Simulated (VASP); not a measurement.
```
CELL_PARAMETERS angstrom
     -2.05378     2.05378     6.81098
      2.05378    -2.05378     6.81098
      2.05378     2.05378    -6.81098
ATOMIC_POSITIONS crystal
  Ba 0.00000 0.00000 0.00000
  Zn 0.75000 0.25000 0.50000
  Zn 0.25000 0.75000 0.50000
  As 0.63861 0.63861 0.00000
  As 0.36139 0.36139 0.00000
```

All values below come from PBE GGA + U (Dudarev), VASP's PBE PAW potentials (set 64) (plane waves; VASP). Run with 400 eV cut-off, 10×10×10 Γ-centred mesh, first-order Methfessel-Paxton smearing of 0.10 eV, potentials Ba_sv Zn As, U − J: Zn 2.00 eV.

### Question
Predict the energy per atom (σ→0), pressure.

### Answer

```yaml
energy per atom (σ→0): -3.251 eV/atom
pressure: 1.83 GPa
```

The absolute energy has meaning only against runs of the same code, potentials and settings.

The structure comes from a computed database's BaZn2As2 entry (I4/mmm); how it stands against other phases isn't given here. The cell was not relaxed at this level. The run is one of a series of settings (LDAU = .TRUE., LDAUJ = 0 0 0, LDAUL = -1 2 -1, LDAUTYPE = 2, LDAUU = 0 2.0 0 against the base run), some of them coarse on purpose.
